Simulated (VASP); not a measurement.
A VASP calculation is set up with these files.

File POSCAR:
```
CdSe
1
    0.0000000000     3.0855000000     3.0855000000
    3.0855000000     0.0000000000     3.0855000000
    3.0855000000     3.0855000000     0.0000000000
Cd Se
1 1
Direct
 -0.0113433803   0.0113433803   0.0275482094
  0.2500000000   0.2500000000   0.2500000000
```

### INCAR
```
SYSTEM = CdSe
PREC = Accurate
ENCUT = 400
EDIFF = 1E-6
NELM = 100
ALGO = Normal
LREAL = .FALSE.
LASPH = .TRUE.
ISMEAR = 0
SIGMA = 0.05
GGA = PE
LMAXMIX = 4
LWAVE = .FALSE.
LCHARG = .FALSE.
ISIF = 2
IBRION = 2
NSW = 40
EDIFFG = 0.01
```

**KPOINTS**
```
Automatic mesh
0
Gamma
6 6 6
0 0 0
```

POTCAR, in this order: Cd Se (PBE.64 set). Program: vasp_std.

Problem. One choice in this input is risky. Which, and does it do harm here?

Solution. The risk: EDIFFG is positive. Here it does no harm: the run (PBE GGA, plane waves, VASP's PBE PAW potentials (set 64)) converges to the same energy and pressure as with the safe setting.
OSZICAR:
```
       N       E                     dE             d eps       ncg     rms          rms(c)
DAV:   1     0.934576175440E+02    0.93458E+02   -0.76713E+03  2960   0.998E+02
DAV:   2    -0.194319735166E+01   -0.95401E+02   -0.91793E+02  3422   0.267E+02
DAV:   3    -0.582555712676E+01   -0.38824E+01   -0.38737E+01  3407   0.561E+01
DAV:   4    -0.584462771625E+01   -0.19071E-01   -0.19069E-01  3277   0.386E+00
DAV:   5    -0.584474889202E+01   -0.12118E-03   -0.12118E-03  3377   0.281E-01    0.606E+00
DAV:   6    -0.547423243323E+01    0.37052E+00   -0.69941E-01  3859   0.107E+01    0.476E+00
DAV:   7    -0.545226105805E+01    0.21971E-01   -0.16408E-01  3287   0.306E+00    0.208E+00
DAV:   8    -0.545298510603E+01   -0.72405E-03   -0.14792E-02  3057   0.179E+00    0.244E-01
DAV:   9    -0.545313320054E+01   -0.14809E-03   -0.20414E-03  3432   0.662E-01    0.500E-02
DAV:  10    -0.545320657982E+01   -0.73379E-04   -0.23030E-04  3012   0.219E-01    0.467E-02
DAV:  11    -0.545325687188E+01   -0.50292E-04   -0.88598E-05  2972   0.738E-02    0.151E-02
DAV:  12    -0.545325568054E+01    0.11913E-05   -0.71819E-06  3487   0.390E-02    0.493E-03
DAV:  13    -0.545325641362E+01   -0.73307E-06   -0.23650E-06  2915   0.117E-02
   1 F= -.54532564E+01 E0= -.54532564E+01  d E =-.545326E+01
       N       E                     dE             d eps       ncg     rms          rms(c)
DAV:   1    -0.547231332632E+01   -0.19058E-01   -0.87090E+00  2922   0.228E+01    0.481E-01
DAV:   2    -0.547835291359E+01   -0.60396E-02   -0.69224E-02  3377   0.231E+00    0.191E-01
DAV:   3    -0.547828875861E+01    0.64155E-04   -0.50591E-04  3262   0.225E-01    0.116E-01
DAV:   4    -0.547826015392E+01    0.28605E-04   -0.15450E-04  3297   0.919E-02    0.203E-02
DAV:   5    -0.547826396048E+01   -0.38066E-05   -0.16575E-05  2987   0.299E-02    0.838E-03
DAV:   6    -0.547826415407E+01   -0.19360E-06   -0.10289E-06  2261   0.721E-03
   2 F= -.54782642E+01 E0= -.54782642E+01  d E =-.250077E-01
       N       E                     dE             d eps       ncg     rms          rms(c)
DAV:   1    -0.547952102627E+01   -0.12571E-02   -0.14120E+01  2917   0.291E+01    0.611E-01
DAV:   2    -0.548949340644E+01   -0.99724E-02   -0.11351E-01  3372   0.303E+00    0.233E-01
DAV:   3    -0.548939194833E+01    0.10146E-03   -0.81011E-04  3227   0.290E-01    0.143E-01
DAV:   4    -0.548934866816E+01    0.43280E-04   -0.25140E-04  3282   0.118E-01    0.258E-02
DAV:   5    -0.548935556870E+01   -0.69005E-05   -0.27043E-05  3027   0.383E-02    0.105E-02
DAV:   6    -0.548935612676E+01   -0.55806E-06   -0.18345E-06  3092   0.929E-03
   3 F= -.54893561E+01 E0= -.54893561E+01  d E =-.360997E-01
```

The compound is CdSe in the zinc blende structure, whereas wurtzite is the usual form. In the starting cell atoms are displaced from their ideal sites.
